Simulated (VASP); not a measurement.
Given:

```
CELL_PARAMETERS angstrom
      2.70805     0.00000     0.00000
     -1.35403     2.34524     0.00000
      0.00000     0.00000    26.17306
ATOMIC_POSITIONS crystal
  Rh 0.66667 0.33333 0.33260
  Rh 0.33333 0.66667 0.41556
  Rh 0.00000 0.00000 0.50000
  Rh 0.66667 0.33333 0.58444
  Rh 0.33333 0.66667 0.66740
```

Calculation: PBE GGA, VASP's PBE PAW potentials (set 64) (plane waves; VASP). Run with PREC = Normal, 400 eV cut-off, 12×12×1 Γ-centred mesh, first-order Methfessel-Paxton smearing of 0.10 eV, potentials Rh_pv.

Question: Predict the energy per atom (σ→0), band gap (on the k-mesh) with the smallest direct gap where there is one.

Answer: 
The band gap (on the k-mesh) is none (metal, semimetal or under 0.01 eV) and the energy per atom (σ→0) is -6.938 eV/atom.

Total energies compare only between runs with the same potentials, cut-off and functional.

The cell is a thin slab with vacuum, built from Rh (fcc): (111) face.
